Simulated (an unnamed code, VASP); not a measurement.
# Cross-check of Hf (Hf(0001)) between VASP and the unnamed code, part 2 of 2

One calculation is typed for both programs; each brings its own data sets and cutoff. How far apart do they land?

VASP 6.6.1 and the unnamed code.

So far: The starting structure; VASP: single point, PBE.

In doubt: too few empty bands were carried, so the values of those runs are not to be relied on.

## (3) the unnamed code: single point, PBE

Level of this step: the unnamed code beside VASP: Kohn-Sham DFT, plane waves, PBE (unnamed code).

The unnamed code runs on its default PAW (the set named soft_2) files.

The same cell, functional, mesh and smearing now go to the unnamed code, which takes its cutoff from its data sets.

The input, input.yaml:

```yaml
crystal:
  lattice:
    - [3.2, 0.0, 0.0]
    - [1.6, 2.7712812921, 0.0]
    - [0.0, 0.0, 33.1872]
  atoms:
    - { symbol: Hf, position: [0.0, 0.0, 0.2711888921] }
    - { symbol: Hf, position: [0.6666666667, 0.6666666667, 0.3474592614] }
    - { symbol: Hf, position: [0.0, 0.0, 0.4237296307] }
    - { symbol: Hf, position: [0.6666666667, 0.6666666667, 0.5] }
    - { symbol: Hf, position: [0.0, 0.0, 0.5762703693] }
    - { symbol: Hf, position: [0.6666666667, 0.6666666667, 0.6525407386] }
    - { symbol: Hf, position: [0.0, 0.0, 0.7288111079] }
hamiltonian:
  xc: pbe
  pseudopotentials: { kind: paw }
kpoints:
  mp_grid: { grid: [15, 15, 1] }
scf:
  occupations: { method: fermi_dirac, width: 0.1 }
  n_extra_bands: 5
efield:
  axis: 3
  dipole_correction: true
  ramp_width: 0.04
output:
  forces: true
  eigenvalues: true
```

The run is started by

```sh
dft run input.yaml --threads 4 --pin off --max-ram 9216MiB --backend cpu --events-out ev --progress --plain --runs-dir out
```

Numbers of over 12 decimals in the logs are rounded to 6 here.

Output:

```text
scf.n_extra_bands = 5 over 91 filled bands (N_el = 182.0): the run solves 96 bands
Engine: dft, aarch64-unknown-linux-gnu
Pseudopotentials: kind: paw
Pseudopotential: Hf, paw, valence charge 26, recommended cutoff 420 eV (normal), Hf.paw
Functional definition: PBE
  parameter kappa = 0.804
  parameter beta = 0.066725
  exchange = pbe_x(kappa = kappa, mu = beta*pi^2/3)
  correlation = pbe_c(beta = beta)
Crystal: 7 atoms, lattice volume = 294.307 Å³
Basis set: ecut = 420 eV, 5811 PW (Γ), exchange–correlation on 48×48×450 points (8 copies of the dense FFT grid, shifted against one another)
Bands: 96, of which v1, the nominal top of the filled ones, is band 91 counted from 1 (90 counted from 0)
Symmetry: 6 space group operations
k-points: 27 of 225 (time reversal used)
Non-local potential: Hf, projectors of the file, l = 0: 3, l = 1: 2, l = 2: 2, l = 3: 3
PAW form: soft (Blöchl's): semilocal exchange-correlation on the pseudo side does not see the compensation charge
PAW one-centre angular grid: Hf, 590 points (default); XC on 64 Gauss nodes
Initial density: superposition of atomic densities (neutral atoms: chi_scale 0, normalization atom), corrected by the library's trained network
Initial wavefunctions: pseudopotential atomic-orbital guess
Functional: x = pbe(κ = 0.804, μ = 0.219515), c = pbe(β = 0.066725)
SCF iter   1: F=—  HF=-110047.875861 eV  |F-HF|=—  |Δ(HF+E_count)|=         —  Δρ=1.06e-2  dr2=2.23e1  ethr=1.77e-3  p=-0.000 e·Å  D=-1.96e-13 V/Å  ΔV_dip=0.00 eV  dr2_dipole=2.09e-8  V_vac-E_F(+/−)=4.61/4.61 eV  ⟨swp⟩=5.0  Hψ=8071  notcnv=0
efield: sawtooth ramp at fractional position 0.9800 (placed from the atoms, in the widest stretch of the axis that holds none; the zero of the levels goes with the place), width 0.0400; the density the first Hamiltonian is built on has a dipole p = -0.000 e·Å; the dipole correction subtracts the counter field D = -1.96e-13 V/Å, which shifts the + side's vacuum level by +0.00 eV against the − side's; the planar-averaged density in the ramp window peaks in size at 2.2e-5 e/Å³
preconditioner: auto → LDOS  [metal: Δε(μ)=0.025 eV  Ē_g=15.483 eV  σ=0.100 eV  W_gap=0.06  n_scr=92 (ndim 8)  ℏωp=28.1 eV  f_vac=0.435  D(μ)=9.52/eV (n_scr^D=78)  β→1.0]
SCF iter   2: F=—  HF=-110047.642970 eV  |F-HF|=—  |Δ(HF+E_count)|=   2.33e-1  Δρ=2.51e-3  dr2=1.24e-1  ethr=1.77e-3  p=0.000 e·Å  D=2.19e-5 V/Å  ΔV_dip=-0.00 eV  dr2_dipole=3.96e-6  V_vac-E_F(+/−)=4.32/4.32 eV  ⟨swp⟩=1.2  Hψ=3303  notcnv=0
SCF iter   3: F=—  HF=-110047.637537 eV  |F-HF|=—  |Δ(HF+E_count)|=   5.43e-3  Δρ=1.62e-3  dr2=3.39e-2  ethr=6.80e-5  p=0.000 e·Å  D=4.79e-6 V/Å  ΔV_dip=-0.00 eV  dr2_dipole=5.30e-8  V_vac-E_F(+/−)=4.37/4.37 eV  ⟨swp⟩=2.7  Hψ=5016  notcnv=0
SCF iter   4: F=—  HF=-110047.634594 eV  |F-HF|=—  |Δ(HF+E_count)|=   2.94e-3  Δρ=2.86e-4  dr2=6.38e-4  ethr=1.87e-5  p=0.000 e·Å  D=4.38e-6 V/Å  ΔV_dip=-0.00 eV  dr2_dipole=3.28e-8  V_vac-E_F(+/−)=4.36/4.36 eV  ⟨swp⟩=2.0  Hψ=4892  notcnv=0
SCF iter   5: F=—  HF=-110047.634660 eV  |F-HF|=—  |Δ(HF+E_count)|=   6.61e-5  Δρ=1.22e-4  dr2=5.57e-5  ethr=3.50e-7  p=0.000 e·Å  D=3.01e-6 V/Å  ΔV_dip=-0.00 eV  dr2_dipole=3.07e-8  V_vac-E_F(+/−)=4.36/4.36 eV  ⟨swp⟩=2.1  Hψ=4695  notcnv=0
SCF iter   6: F=—  HF=-110047.634383 eV  |F-HF|=—  |Δ(HF+E_count)|=   2.78e-4  Δρ=5.32e-5  dr2=1.70e-5  ethr=3.06e-8  p=0.000 e·Å  D=1.78e-6 V/Å  ΔV_dip=-0.00 eV  dr2_dipole=4.81e-9  V_vac-E_F(+/−)=4.36/4.36 eV  ⟨swp⟩=2.2  Hψ=5074  notcnv=0
SCF iter   7: F=—  HF=-110047.634388 eV  |F-HF|=—  |Δ(HF+E_count)|=   5.81e-6  Δρ=2.23e-5  dr2=2.00e-6  ethr=9.35e-9  p=0.000 e·Å  D=1.12e-6 V/Å  ΔV_dip=-0.00 eV  dr2_dipole=4.93e-10  V_vac-E_F(+/−)=4.36/4.36 eV  ⟨swp⟩=2.1  Hψ=4986  notcnv=0
SCF iter   8: F=—  HF=-110047.634392 eV  |F-HF|=—  |Δ(HF+E_count)|=   3.33e-6  Δρ=8.43e-6  dr2=2.43e-7  ethr=1.10e-9  p=0.000 e·Å  D=5.64e-7 V/Å  ΔV_dip=-0.00 eV  dr2_dipole=1.13e-13  V_vac-E_F(+/−)=4.36/4.36 eV  ⟨swp⟩=2.4  Hψ=4868  notcnv=0
SCF iter   9: F=-110047.634393 eV  HF=-110047.634392 eV  |F-HF|=1.28e-7  |Δ(HF+E_count)|=   8.19e-7  Δρ=2.63e-6  dr2=2.40e-8  ethr=5.49e-11  p=0.000 e·Å  D=2.75e-7 V/Å  ΔV_dip=-0.00 eV  dr2_dipole=1.80e-11  V_vac-E_F(+/−)=4.36/4.36 eV  ⟨swp⟩=6.8  Hψ=13223  notcnv=0
WARN: the bands leave out some 7.085e-3 electrons a cell, over the threshold 1e-3 (by scf.eigensolver.empty_state_threshold): the first level above them, at 8.8837 eV, would hold 1.592e-1 of 2 at k-index 26, k = (0.3333, -0.3333, 0.0000) — raise scf.n_extra_bands (try 110 bands in all)
SCF 1 converged in 9 iterations: F = -110047.634393 eV  dr2 = 2.40e-8
  greatest PAW one-centre occupation: 0.999 electrons in one spin orbital (limit 2), on the Hf atom at site 0 (counted from 0), in its partial waves of l = 0
SCF converged after 9 iterations
Free energy (F): -110047.634393 eV
Harris-Foulkes:  -110047.634392 eV  (|F-HF|=1.28e-7)
Internal energy: -110047.348751 eV  (E = F + TS)
E sigma→0 (E₀):  -110047.491572 eV
Entropy (-TS):   -0.285642 eV (-40.806 meV/atom)
Fermi energy:    8.638985 eV
Dipole field:    D = 0.000005 V/Å  (p = 0.000008 e·Å, saw-weighted, corrected)
Work function:   Φ+ = 4.3608 eV   Φ− = 4.3609 eV
Levels:          The Fermi level and band energies are counted from a zero that moves with the ramp; work functions are not
--- Per-component energies (eV) ---
  E_band       = -1800.452259
  E_kinetic    = 2964.159769
  E_local      = -449166.937054  (includes V_loc(G=0)·N_el)
  E_nonlocal   = -8711.049150
  E_hartree    = 222508.380353
  E_xc         = -2097.667772
  E_vxc        = -1859.072356  (∫ρ·V_xc dr)
  E_paw        = -48493.453998  (= ΣΔE_a)
  E_vpaw       = 9955.645489  (= ΣTr[D̂ρ^β])
  E_aug_tail   = -0.000009  (compensation charges beyond the density's cutoff)
  E_efield     = 0.000000  (sawtooth field / dipole correction)
  E_vefield    = 0.000000  (∫n·V_field dr)
  E_ewald      = 172949.219111
  E_smearing   = -0.285642  (= −TS)
  E_closure    = 0.000000  (closes the sum)
  Σ components = -110047.634393   (vs F -110047.634393, Δ=0.00e0)
--- Forces (eV/Å), atoms counted from 1 ---
  atom   1  Hf     0.00000000    -0.00000000     0.55476753
  atom   2  Hf    -0.00000000     0.00000000    -0.70105012
  atom   3  Hf     0.00000000    -0.00000000     0.13146213
  atom   4  Hf     0.00000000     0.00000000     0.00000027
  atom   5  Hf    -0.00000000    -0.00000000    -0.13146303
  atom   6  Hf     0.00000000     0.00000000     0.70104991
  atom   7  Hf    -0.00000000    -0.00000000    -0.55476791
  max |Σ_I F_I| component: 1.22e-6 eV/Å
--- Band table (eV; the first three rows and the last of 27) ---
  k-point 0: bands = [... 87 lower, 8.9429, 9.2210, 9.2246, 9.6728, 9.6728, 9.6844, 9.7002, 9.7002, ... 1 higher]
  k-point 1: bands = [... 87 lower, 8.8204, 9.0623, 9.1805, 9.4725, 9.5040, 9.5888, 9.6659, 9.7728, ... 1 higher]
  k-point 2: bands = [... 87 lower, 8.5590, 8.7184, 8.9618, 9.1131, 9.1297, 9.2671, 9.4866, 9.7939, ... 1 higher]
  k-point 26: bands = [... 87 lower, 7.2856, 7.6033, 7.6043, 8.4872, 8.5853, 8.6004, 8.8039, 8.8156, ... 1 higher]
```

Elapsed: 25 s, on 4 threads of Arm Neoverse V2, shared host; peak memory 1.2 GiB; 98 s of CPU time.

## (4) Comparison

Known differences besides the PAW data sets themselves: the data sets hold 182 valence electrons in the unnamed code (default PAW (the set named soft_2) files) and 28 in VASP; the cutoff is 420 eV in the unnamed code and 300 eV in VASP (PREC = Normal); VASP leaves aspherical gradient terms in its spheres out (LASPH is not set), the unnamed code keeps them. Total energies have different zeros and are not compared.

The two programs side by side:

```
                                   quantity  unnamed  VASP  difference
 work function, lower of the two faces (eV)    4.36  4.37        0.00
work function, higher of the two faces (eV)    4.36  4.37        0.00
```

Forces (eV/Å; atoms numbered as in POSCAR):

```
atom       unnamed x, y, z          VASP x, y, z
 Hf1   0.000, 0.000, 0.555   0.000, 0.000, 0.664
 Hf2  0.000, 0.000, -0.701  0.000, 0.000, -0.734
 Hf3   0.000, 0.000, 0.131   0.000, 0.000, 0.128
 Hf4   0.000, 0.000, 0.000   0.000, 0.000, 0.000
 Hf5  0.000, 0.000, -0.131  0.000, 0.000, -0.128
 Hf6   0.000, 0.000, 0.701   0.000, 0.000, 0.734
 Hf7  0.000, 0.000, -0.555  0.000, 0.000, -0.664
```

The forces differ by 35 meV/Å r.m.s., which is 11.4 % of the r.m.s. force of 0.31 eV/Å (both taken over all components).

## (5) Further runs

The difference is large enough to ask for its cause, so further runs change the set-up of one program at a time, as the table lists.

```
                                        run  r.m.s. force difference (% of the r.m.s. force)
                                   as above                                               11
   unnamed's larger PAW set (cutoff 620 eV)                                               12
norm-conserving potentials (cutoff 1143 eV)                                               12
```

Wall times of the further runs, in the table's order: the unnamed code 62 s and the unnamed code 1.9 min, on 4 threads of Arm Neoverse V2, shared host.

## (6) What came out

- r.m.s. force difference (single point, PBE): 11 % of the r.m.s. force

What this shows: The r.m.s. force difference is 11 % of the r.m.s. force (single point, PBE), beyond the 3 % picked in this series as the mark of a large difference. For single point, PBE: no further run halves the r.m.s. force difference; only the unnamed code's side was varied, and the unnamed code's runs with other potentials lie closer to each other than to VASP, which for this quantity points to VASP's side; this was not tested here. Differences of this kind measure data sets and numerical settings, not the functional's error against experiment.

[Lines on the potential files, build, host, timing and source positions are cut from VASP's logs without a mark.]

[Logs are printed without paths, hosts, clocks, repeated set-up lines and the standing remarks that a program may print on its own settings, such as how far it seeks lower states.]

[Hosts, paths, dates, database ids (printed as entryN), source tags and the programs' standing remarks are cut or masked in the printed files.]
